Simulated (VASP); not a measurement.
# Li2Pt (P1) in VASP: single point with r2SCAN

Aim: the single point of Li2Pt with r2SCAN.

All numbers are computed with VASP 6.6.1; they aren't measurements. Logs are shortened: lines on timing, memory, paths and dates and some standing lists are left out, and cuts for length are marked.

### Step 1. The cell of the first run

The typed cell holds 6 atoms: a = 4.173 Å, b = 5.045 Å, c = 4.922 Å, α = 114.66°, β = 65.41°, γ = 112.37°.

### Step 2. Single point, r2SCAN

Contents of POSCAR:

```
Li2Pt
1.0
    4.1719312000      0.0578110700      0.0495093800
   -2.0046024100      3.7267217800      2.7462012600
    2.0671970100     -3.6082354600      2.6333859300
Li Pt
4 2
Direct
    0.3462300000      0.0719700000      0.4020180000
    0.3376920000      0.5799630000      0.9077950000
    0.6306060000      0.4418320000      0.0861970000
    0.6311330000      0.8905850000      0.6044160000
    0.0315080000      0.0099110000      0.9757370000
    0.9633120000      0.4796180000      0.4929680000
```

Contents of INCAR.step1:

```
SYSTEM = Li2Pt
  PREC = Accurate
  ENCUT = 830
  ISMEAR = 0
  SIGMA = 0.01
  LREAL = .FALSE.
  LASPH = .TRUE.
  NELM = 120
  NBANDS = 25
  GGA = PE
  ALGO = Normal
  EDIFF = 1E-5
  LWAVE = .TRUE.
  LCHARG = .FALSE.
  GGA_COMPAT = .FALSE.
```

Contents of INCAR.step2:

```
SYSTEM = Li2Pt
  PREC = Accurate
  ENCUT = 830
  EDIFF = 1E-6
  ISMEAR = 0
  SIGMA = 0.01
  LREAL = .FALSE.
  LASPH = .TRUE.
  NELM = 120
  ALGO = Normal
  ISIF = 2
  LWAVE = .FALSE.
  LCHARG = .FALSE.
  METAGGA = R2SCAN
  LMIXTAU = .TRUE.
  NBANDS = 25
  ISTART = 1
  GGA_COMPAT = .FALSE.
```

Contents of KPOINTS:

```
Automatic mesh
0
Gamma
  5 4 4
  0.5 0.5 0.5
```

Potentials or basis: VASP PAW PBE potentials, release 64 (Li_sv, Pt).

Command:

```sh
$ cat potpaw_PBE.64/Li_sv/POTCAR potpaw_PBE.64/Pt/POTCAR > POTCAR
$ cp INCAR.step1 INCAR
$ mpirun -np 1 vasp_std > vasp.out
$ cp INCAR.step2 INCAR
$ mpirun -np 1 vasp_std > vasp.out
```

OUTCAR:

```text
SYSTEM = Li2Pt
   PREC = Accurate
   ENCUT = 830
   EDIFF = 1E-6
   ISMEAR = 0
   LREAL = .FALSE.
   LASPH = .TRUE.
   NELM = 120
   ISIF = 2
   METAGGA = R2SCAN
   ISTART = 1

 ion  position               nearest neighbor table
   1  0.346  0.072  0.402-   4 2.41   3 2.55   5 2.67   6 2.69   5 2.77   5 2.80   6 2.85   6 2.93

   2  0.338  0.580  0.908-   3 2.19   4 2.27   3 2.60   6 2.64   5 2.76   5 2.77   6 2.80   6 2.84
                             5 2.94
   3  0.631  0.442  0.086-   2 2.19   1 2.55   2 2.60   6 2.69   5 2.70   6 2.72   6 2.79   5 2.86
                             5 2.98
   4  0.631  0.891  0.604-   2 2.27   1 2.41   5 2.53   6 2.67   5 2.71   6 2.88   6 2.94   5 3.04

   5  0.032  0.010  0.976-   4 2.53   6 2.66   1 2.67   3 2.70   4 2.71   6 2.75   2 2.76   1 2.77
                             2 2.77   1 2.80   3 2.86   2 2.94   3 2.98   4 3.04
   6  0.963  0.480  0.493-   2 2.64   5 2.66   4 2.67   1 2.69   3 2.69   3 2.72   5 2.75   3 2.79
                             2 2.80   2 2.84   1 2.85   4 2.88   1 2.93   4 2.94

  LATTYP: Found a triclinic cell.
 ALAT       =    12.1862338617
 B/A-ratio  =     1.1785446753
 C/A-ratio  =     0.7347550643
 COS(alpha) =     0.0011403376
 COS(beta)  =     0.4652838527
 COS(gamma) =     0.8841096660

  Lattice vectors:

 A1 = (  -8.3063252200,   7.1586598500,  -5.3162812400)
 A2 = ( -12.4156618200,   7.2193351000,   0.0137965700)
 A3 = (   2.0421395900,   3.5475602100,  -7.9634637400)

Analysis of symmetry for initial positions (statically):
=====================================================================
 Subroutine PRICEL returns:
 Original cell was already a primitive cell.

 Routine SETGRP: Setting up the symmetry group for a
 triclinic supercell.

 Subroutine GETGRP returns: Found  1 space group operations
 (whereof  1 operations were pure point group operations)
 out of a pool of  2 trial point group operations.

The static configuration has the point symmetry C_1 .

Analysis of symmetry for dynamics (positions and initial velocities):
=====================================================================
 Subroutine PRICEL returns:
 Original cell was already a primitive cell.

 Routine SETGRP: Setting up the symmetry group for a
 triclinic supercell.

 Subroutine GETGRP returns: Found  1 space group operations
 (whereof  1 operations were pure point group operations)
 out of a pool of  2 trial point group operations.

The dynamic configuration has the point symmetry C_1 .

 Subroutine INISYM returns: Found  1 space group operations
 (whereof  1 operations are pure point group operations),
 and found     1 'primitive' translations

----------------------------------------------------------------------------------------

                                     Primitive cell

  volume of cell :      82.8924

  direct lattice vectors                    reciprocal lattice vectors
     4.171931200  0.057811070  0.049509380     0.237933056  0.132169335 -0.005679540
    -2.004602410  3.726721780  2.746201260    -0.003991686  0.131302288  0.183042360
     2.067197010 -3.608235460  2.633385930    -0.000310606 -0.139412202  0.188962061

  length of vectors
     4.172625461  5.044651366  4.922132472     0.272237267  0.225301420  0.234824443

  position of ions in fractional coordinates (direct lattice)
     0.346230000  0.071970000  0.402018000
     0.337692000  0.579963000  0.907795000
     0.630606000  0.441832000  0.086197000
     0.631133000  0.890585000  0.604416000
     0.031508000  0.009911000  0.975737000
     0.963312000  0.479618000  0.492968000

  ion indices of the primitive-cell ions
   primitive index   ion index
                 1           1
                 2           2
                 3           3
                 4           4
                 5           5
                 6           6

----------------------------------------------------------------------------------------

 KPOINTS: Automatic mesh

Automatic generation of k-mesh.
 Grid dimensions read from file:
 generate k-points for:    5    4    4

 Generating k-lattice:

  Cartesian coordinates                     Fractional coordinates (reciprocal lattice)
     0.047586611  0.026433867 -0.001135908     0.200000000 -0.000000000  0.000000000
    -0.000997922  0.032825572  0.045760590     0.000000000  0.250000000  0.000000000
    -0.000077651 -0.034853051  0.047240515     0.000000000  0.000000000  0.250000000

  Length of vectors
     0.054447453  0.056325355  0.058706111

  Shift w.r.t. Gamma in fractional coordinates (k-lattice)
     0.500000000  0.500000000  0.500000000

 Subroutine IBZKPT returns following result:
 ===========================================

 Found     40 irreducible k-points:

 Following reciprocal coordinates:
            Coordinates               Weight
  0.100000  0.125000  0.125000      2.000000
  0.300000  0.125000  0.125000      2.000000
  0.500000  0.125000  0.125000      2.000000
 -0.300000  0.125000  0.125000      2.000000
 -0.100000  0.125000  0.125000      2.000000
  0.100000  0.375000  0.125000      2.000000
[... 16 lines left out ...]
  0.500000  0.125000  0.375000      2.000000
 -0.300000  0.125000  0.375000      2.000000
 [... further k-points ...]
   k-points           NKPTS =     40   k-points in BZ     NKDIM =     40   number of bands    NBANDS=     25
   number of dos      NEDOS =    301   number of ions     NIONS =      6
   total plane-waves  NPLWV =  92160
   dimension x,y,z NGX =    40 NGY =   48 NGZ =   48
   dimension x,y,z NGXF=    80 NGYF=   96 NGZF=   96
   ions per type =               4   2
   NGX,Y,Z   is equivalent  to a cutoff of  15.94, 15.82, 16.21 a.u.
   NGXF,Y,Z  is equivalent  to a cutoff of  31.87, 31.64, 32.42 a.u.
 SYSTEM =  Li2Pt
   PREC   = accura    normal or accurate (medium, high low for compatibility)
   ISTART =      1    job   : 0-new  1-cont  2-samecut
   ICHARG =      0    charge: 1-file 2-atom 10-const
   ISPIN  =      1    spin polarized calculation?
   LNONCOLLINEAR =      F non collinear calculations
   LSORBIT =      F    spin-orbit coupling
   LASPH  =      T    aspherical Exc in radial PAW
   ENCUT  =  830.0 eV  61.00 Ry    7.81 a.u.   9.80 11.85 11.56*2*pi/ulx,y,z
   NELM   =    120;   NELMIN=  2; NELMDL=  0     # of ELM steps
   EDIFF  = 0.1E-05   stopping-criterion for ELM
   LREAL  =      F    real-space projection
   EDIFFG = 0.1E-04   stopping-criterion for IOM
   NSW    =      0    number of steps for IOM
   IBRION =     -1    ionic relax: 0-MD 1-quasi-New 2-CG
   NFREE  =      0    steps in history (QN), initial steepest desc. (CG)
   ISIF   =      2    stress and relaxation
   ISYM   =      2    0-nonsym 1-usesym 2-fastsym
   POTIM  = 0.5000    time-step for ionic-motion
   TEBEG  =    0.0;   TEEND  =   0.0 temperature during run
   PSTRESS=    0.0 pullay stress
   NELECT =      32.0000    total number of electrons
   NUPDOWN=      -1.0000    fix difference up-down
   EMIN   =  10.00;   EMAX   =-10.00  energy-range for DOS
   EFERMI =   0.00;   METHOD = LEGACY
   ISMEAR =     0;   SIGMA  =   0.01  broadening in eV -4-tet -1-fermi 0-gaus
   EFERMI_NEDOS =   21; number of points for ismear=-14 and -15
   IALGO  =     38    algorithm
   IMIX   =      4    mixing-type and parameters
     AMIX     =   0.40;   BMIX     =  1.00
     AMIX_MAG =   1.60;   BMIX_MAG =  1.00
  volume/ion in A,a.u.               =      13.82        93.23
  Fermi-wavevector in a.u.,A,eV,Ry     =   1.192028  2.252607 19.332951  1.420932
  Thomas-Fermi vector in A             =   2.328076
   LORBIT       =      0    0 simple, 1 ext, 2 COOP (PROOUT), +10 PAW based schemes
   METAGGA = R2SCAN    functional components
   LHFCALC =     F    Hartree Fock is set to
   AEXX    =    0.0000 exact exchange contribution
   IVDW    =     0    specifies the selected vdW correction
   LEPSILON=     F    determine dielectric tensor
   LRPA    =     F    only Hartree local field effects (RPA)
 non-spin polarized calculation
 Gauss-broadening in eV      SIGMA  =   0.01
  energy-cutoff  :      830.00
  volume of cell :       82.89
 maximum number of plane-waves:      4516
   NGX = 19   NGY = 23   NGZ = 23

 number of electron      31.9999998 magnetization

 Free energy of the ion-electron system (eV)
  ---------------------------------------------------
  ext. energy  EPLUGINS =         0.00000000
  ---------------------------------------------------
  free energy    TOTEN  =      -115.71919033 eV

  energy without entropy =     -115.71919033  energy(sigma->0) =     -115.71919033

 E-fermi :   4.6308     XC(G=0): -10.7768

 val. band max:        4.5851125887   @ k =  -0.3000  -0.3750   0.3750
 cond. band min:       4.6763749679   @ k =   0.1000  -0.3750   0.3750
 fundamental gap:      0.0912623792
 Fermi energy:         4.6307521015

 k-point     1 :       0.1000    0.1250    0.1250
  band No.  band energies     occupation
      1     -42.7227      2.00000
      2     -42.5880      2.00000
      3     -42.5216      2.00000
      4     -42.4197      2.00000
      5      -1.3931      2.00000
      6       0.7439      2.00000
[... 17 lines left out ...]
     24      13.3436      0.00000
     25      14.2483      0.00000

 k-point     2 :       0.3000    0.1250    0.1250
  band No.  band energies     occupation
      1     -42.7169      2.00000
      2     -42.5936      2.00000
      3     -42.5190      2.00000
      4     -42.4222      2.00000
      5      -0.9142      2.00000
      6       0.9017      2.00000
[... 17 lines left out ...]
     24      13.9570      0.00000
     25      14.8538      0.00000

 k-point     3 :       0.5000    0.1250    0.1250
  band No.  band energies     occupation
      1     -42.7129      2.00000
      2     -42.5974      2.00000
      3     -42.5173      2.00000
      4     -42.4238      2.00000
      5      -0.5781      2.00000
      6       0.9840      2.00000
[... 17 lines left out ...]
     24      13.8742      0.00000
     25      15.4170      0.00000

 k-point     4 :      -0.3000    0.1250    0.1250
  band No.  band energies     occupation
      1     -42.7167      2.00000
      2     -42.5939      2.00000
      3     -42.5188      2.00000
      4     -42.4222      2.00000
      5      -0.8715      2.00000
      6       0.9030      2.00000
[... 17 lines left out ...]
     24      14.1514      0.00000
     25      15.4079      0.00000

 k-point     5 :      -0.1000    0.1250    0.1250
  band No.  band energies     occupation
      1     -42.7226      2.00000
      2     -42.5882      2.00000
      3     -42.5215      2.00000
      4     -42.4197      2.00000
      5      -1.3728      2.00000
      6       0.7382      2.00000
[... 17 lines left out ...]
     24      13.3894      0.00000
     25      13.9358      0.00000

 k-point     6 :       0.1000    0.3750    0.1250
  band No.  band energies     occupation
      1     -42.7211      2.00000
      2     -42.5892      2.00000
      3     -42.5220      2.00000
      4     -42.4195      2.00000
      5      -0.1595      2.00000
      6       0.4793      2.00000
[... 17 lines left out ...]
     24      13.8872      0.00000
     25      14.2041      0.00000
[... 393 lines left out ...]
 k-point    21 :       0.1000    0.1250    0.3750
  band No.  band energies     occupation
      1     -42.7204      2.00000
      2     -42.5908      2.00000
      3     -42.5209      2.00000
      4     -42.4196      2.00000
      5      -0.3097      2.00000
      6       0.8260      2.00000
[... 17 lines left out ...]
     24      13.5116      0.00000
     25      13.8848      0.00000

 k-point    22 :       0.3000    0.1250    0.3750
  band No.  band energies     occupation
      1     -42.7151      2.00000
      2     -42.5956      2.00000
      3     -42.5188      2.00000
      4     -42.4221      2.00000
      5       0.1645      2.00000
      6       1.2308      2.00000
[... 17 lines left out ...]
     24      14.2111      0.00000
     25      15.0623      0.00000

 k-point    23 :       0.5000    0.1250    0.3750
  band No.  band energies     occupation
      1     -42.7114      2.00000
      2     -42.5992      2.00000
      3     -42.5170      2.00000
      4     -42.4239      2.00000
      5       0.7553      2.00000
      6       1.0295      2.00000
[... 17 lines left out ...]
     24      14.5063      0.00000
     25      14.9670      0.00000

 k-point    24 :      -0.3000    0.1250    0.3750
  band No.  band energies     occupation
      1     -42.7148      2.00000
      2     -42.5962      2.00000
      3     -42.5182      2.00000
      4     -42.4223      2.00000
      5       0.5644      2.00000
      6       0.7599      2.00000
[... 17 lines left out ...]
     24      14.1457      0.00000
     25      15.0037      0.00000

 [... further k-points ...]

------------------------ aborting loop because EDIFF is reached ----------------------------------------

  FORCE on cell =-STRESS in cart. coord.  units (eV):
  Direction    XX          YY          ZZ          XY          YZ          ZX
  --------------------------------------------------------------------------------------
  -------------------------------------------------------------------------------------
  Total       -0.9663594     -1.4961497     -0.9050963     -1.1029725     -0.4633505     -0.2852287
  in kB      -18.6781834    -28.9181847    -17.4940666    -21.3186966     -8.9558259     -5.5130143
  external PRESSURE =     -21.6968116 kB  Pullay stress =       0.0000000 kB

 VOLUME and BASIS-vectors are now :
 -----------------------------------------------------------------------------
  energy-cutoff  :      830.00
  volume of cell :       82.89
      direct lattice vectors                 reciprocal lattice vectors
     4.171931200  0.057811070  0.049509380     0.237933056  0.132169335 -0.005679540
    -2.004602410  3.726721780  2.746201260    -0.003991686  0.131302288  0.183042360
     2.067197010 -3.608235460  2.633385930    -0.000310606 -0.139412202  0.188962061

 POSITION                                       TOTAL-FORCE (eV/Angst)
 -----------------------------------------------------------------------------------
      2.13123     -1.16235      1.27345        -0.332383      0.074058     -0.004459
      2.12282     -1.09466      3.99999        -0.704428     -0.149509     -0.117207
      1.92333      1.37202      1.47157         0.758319     -0.221251     -0.150966
      2.09722      1.17457      4.06863         0.369769      0.543266      0.088591
      2.12862     -3.48193      2.59827        -0.604067     -0.651204     -0.136634
      4.07649      0.06435      2.66300         0.512790      0.404639      0.320676
 -----------------------------------------------------------------------------------
    total drift:                               -0.018813     -0.032309     -0.048077

  FREE ENERGIE OF THE ION-ELECTRON SYSTEM (eV)
  ---------------------------------------------------
  free  energy   TOTEN  =      -115.7191903325 eV

  energy  without entropy=     -115.7191903325  energy(sigma->0) =     -115.71919033
```

Wall time 15 min (1 thread of Intel Xeon 8259CL, shared host); peak memory 0.41 GiB.

What came out:

```
Free energy            : -115.7192 eV
Pressure               : -2.2 GPa
Largest force          : 0.899 eV/Å
Band gap on the k mesh : zero (bands 16 and 17 overlap by 1.39 eV)
```

Forces in eV/Å, atoms in the order of the input:
```
Li  -0.332  0.074 -0.004
Li  -0.704 -0.150 -0.117
Li   0.758 -0.221 -0.151
Li   0.370  0.543  0.089
Pt  -0.604 -0.651 -0.137
Pt   0.513  0.405  0.321
```

Levels at points of the mesh, in eV from the Fermi level:
```
           k point  band 13  band 14  band 15  band 16  band 17  band 18  band 19  band 20
(0.10, 0.12, 0.12)    -1.51    -1.30    -1.09    -0.24     1.25     4.02     4.81     5.00
```

Caveat: the k points lie up to 0.37 Å⁻¹ apart, too coarse for converged energies and pressures of a metal; the PAW data sets were made with another functional, which shifts forces and pressure a little; spin-orbit coupling is left out, which moves the levels of the heavy elements.

The gap in the log of VASP goes by the Fermi energy; the results here count the filled bands.